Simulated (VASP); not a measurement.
Method: r2SCAN meta-GGA, VASP's PBE PAW potentials (set 64) (plane waves; VASP 6.6.1).

Input for VASP

### KPOINTS
```
Automatic mesh
0
Gamma
8 8 8
0 0 0
```

**INCAR**
```
SYSTEM = AgCl
PREC = Accurate; ENCUT = 480; LREAL = .FALSE.
LASPH = .TRUE.
EDIFF = 1E-7; NELM = 100; ALGO = Normal
LMAXMIX = 4; LMIXTAU = .TRUE.
ISMEAR = 0; SIGMA = 0.05
METAGGA = R2SCAN
ISIF = 2
LWAVE = .FALSE.; LCHARG = .FALSE.
```

### POSCAR
```
AgCl
1
    0.0000000000     2.7675914312     2.7675914312
    2.7675914312     0.0000000000     2.7675914312
    2.7675914312     2.7675914312     0.0000000000
Ag Cl
1 1
Direct
  0.0000000000   1.0000000000   0.0000000000
  0.4864503121   0.4864503121   0.5135496879
```

POTCAR, in this order: Ag Cl (PBE.64 set). Program: vasp_std.

The resulting files:

**OUTCAR**
```
 ion  position               nearest neighbor table
   1  0.000  0.000  0.000-   2 2.69   2 2.77   2 2.77   2 2.77   2 2.77   2 2.84
   2  0.486  0.486  0.514-   1 2.69   1 2.77   1 2.77   1 2.77   1 2.77   1 2.84
  LATTYP: Found a face centered cubic cell.
 ALAT       =     5.5351828624
 Subroutine PRICEL returns:
 Original cell was already a primitive cell.
 Subroutine GETGRP returns: Found  8 space group operations
The static configuration has the point symmetry C_4v.
The dynamic configuration has the point symmetry C_4v.
 Subroutine INISYM returns: Found  8 space group operations
 Subroutine IBZKPT returns following result:
 Found     59 irreducible k-points:

 Following reciprocal coordinates:
            Coordinates               Weight
  0.000000  0.000000  0.000000      1.000000
  0.125000  0.000000  0.000000      8.000000
  0.250000  0.000000  0.000000      8.000000
  0.375000  0.000000  0.000000      8.000000
  0.500000  0.000000  0.000000      4.000000
  0.125000  0.125000  0.000000      2.000000
  0.000000  0.125000  0.125000      4.000000
  0.250000  0.125000  0.000000      8.000000
  0.000000  0.250000  0.125000     16.000000
...
```

OSZICAR:
```
       N       E                     dE             d eps       ncg     rms          rms(c)
DAV:   1     0.718605029785E+02    0.71861E+02   -0.85233E+03  1574   0.119E+03
DAV:   2    -0.296106793060E+02   -0.10147E+03   -0.95418E+02  1839   0.251E+02
DAV:   3    -0.336723276020E+02   -0.40616E+01   -0.40500E+01  1779   0.543E+01
DAV:   4    -0.337055657905E+02   -0.33238E-01   -0.33235E-01  1739   0.542E+00
DAV:   5    -0.337060982662E+02   -0.53248E-03   -0.53247E-03  1799   0.687E-01    0.686E+00
DAV:   6    -0.285806237415E+02    0.51255E+01   -0.45877E+00  1534   0.259E+01    0.683E+00
DAV:   7    -0.286491223703E+02   -0.68499E-01   -0.23495E-01  1554   0.648E+00    0.411E+00
DAV:   8    -0.285827552489E+02    0.66367E-01   -0.23186E-01  1534   0.525E+00    0.120E+00
DAV:   9    -0.286317235432E+02   -0.48968E-01   -0.51963E-02  1559   0.258E+00    0.443E-01
DAV:  10    -0.286376597286E+02   -0.59362E-02   -0.60761E-03  1564   0.109E+00    0.224E-01
DAV:  11    -0.286380216772E+02   -0.36195E-03   -0.51499E-03  1609   0.666E-01    0.122E-01
DAV:  12    -0.286384063053E+02   -0.38463E-03   -0.11233E-03  1544   0.350E-01    0.662E-02
DAV:  13    -0.286385126341E+02   -0.10633E-03   -0.47318E-04  1554   0.320E-01    0.458E-02
DAV:  14    -0.286386214267E+02   -0.10879E-03   -0.38057E-05  1609   0.645E-02    0.359E-02
DAV:  15    -0.286386230854E+02   -0.16587E-05   -0.42028E-05  1604   0.835E-02    0.629E-03
DAV:  16    -0.286386233052E+02   -0.21984E-06   -0.32147E-06  1594   0.208E-02    0.159E-03
DAV:  17    -0.286386236075E+02   -0.30225E-06   -0.18212E-07  1167   0.505E-03    0.168E-03
DAV:  18    -0.286386236330E+02   -0.25512E-07   -0.29628E-08   877   0.294E-03
   1 F= -.28638624E+02 E0= -.28638624E+02  d E =-.531532E-14
```

**OUTCAR**
```
------------------------ aborting loop because EDIFF is reached ----------------------------------------
  FORCE on cell =-STRESS in cart. coord.  units (eV):
  Direction    XX          YY          ZZ          XY          YZ          ZX
  --------------------------------------------------------------------------------------
  Total        0.0497152      0.0497152      0.1272195      0.0000000     -0.0000000      0.0000000
  in kB        1.8787275      1.8787275      4.8076000      0.0000000     -0.0000000      0.0000000
  external PRESSURE =       2.8550183 kB  Pullay stress =       0.0000000 kB
  volume of cell :       42.40
      direct lattice vectors                 reciprocal lattice vectors
     0.000000000  2.767591431  2.767591431    -0.180662505  0.180662505  0.180662505
     2.767591431  0.000000000  2.767591431     0.180662505 -0.180662505  0.180662505
     2.767591431  2.767591431  0.000000000     0.180662505  0.180662505 -0.180662505
 POSITION                                       TOTAL-FORCE (eV/Angst)
 -----------------------------------------------------------------------------------
      0.00000      0.00000      0.00000         0.000000      0.000000     -0.104306
      2.76759      2.76759      2.69259         0.000000      0.000000      0.104306
 -----------------------------------------------------------------------------------
    total drift:                               -0.000001     -0.000001      0.000141
  FREE ENERGIE OF THE ION-ELECTRON SYSTEM (eV)
  ---------------------------------------------------
  free  energy   TOTEN  =       -28.6386236330 eV

  energy  without entropy=      -28.6386236330  energy(sigma->0) =      -28.63862363
```
(Selected blocks of OUTCAR.)

The compound is AgCl in the rock salt structure. This cell was strained or had an atom moved on purpose.
